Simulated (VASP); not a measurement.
A run of VASP 6.6.1 is set up as follows.

File INCAR:

```
ALGO     = Normal         # electronic algorithm
EDIFF    = 1E-7           # SCF threshold, eV
ENCUT    = 520            # plane-wave cutoff, eV
GGA      = PE             # functional
ISIF     = 2              # what is computed and relaxed
ISMEAR   = 1              # smearing method
ISPIN    = 2              # spin polarisation
ISYM     = 0            
LASPH    = True           # aspherical terms in the spheres
LCHARG   = False          # write CHGCAR
LORBIT   = 11             # projections on sites
LREAL    = False          # projectors in reciprocal space
LWAVE    = False          # write WAVECAR
MAGMOM   = 0.2 0.2 0.2 0.2 0.2 # initial moments
NBANDS   = 34             # bands
NELM     = 150            # most SCF steps
PREC     = Accurate       # precision mode
SIGMA    = 0.001          # smearing width, eV
```

File KPOINTS:

```
k-points
0
Gamma
  3 3 2
```

File POSCAR:

```
Hg2I3
1.0
    4.3998870000     -0.0163960000      0.0089750000
   -0.0163960000      4.3383470000     -0.0061190000
    0.0254620000     -0.0173600000     12.4198070000
Hg I
2 3
Direct
    0.9492687995      0.0329701153      0.9943888063
    0.5617524536      0.4962621604      0.4793180683
    0.0122455675      0.4499819279      0.1551249174
    0.4805717882     -0.0211259025      0.3763277158
    0.5102402396      0.9911025927      0.8475265478
```

Potentials or basis: VASP PAW PBE potentials, release 64 (Hg, I).

Run with:

```bash
$ cat potpaw_PBE.64/Hg/POTCAR potpaw_PBE.64/I/POTCAR > POTCAR
$ mpirun -np 1 vasp_std > vasp.out
```

(1) Estimate the net moment.

(2) Predict the largest force.

(3) What does it give for the site moments?

## Answers

(1) 0.56 μB per cell.

(2) 3.206 eV/Å.

(3) Hg -0.00, +0.17; I -0.00, +0.12, +0.00 μB.

Caveat: the k mesh is coarse (spacing up to 0.48 Å⁻¹), so the values aren't converged.

Timing: the PBE single point behind this (5 atoms in its input) took 2.7 min (wall time) on one MPI rank of Intel Xeon Platinum 8488C (Sapphire Rapids). The host was shared, so the time is rough.
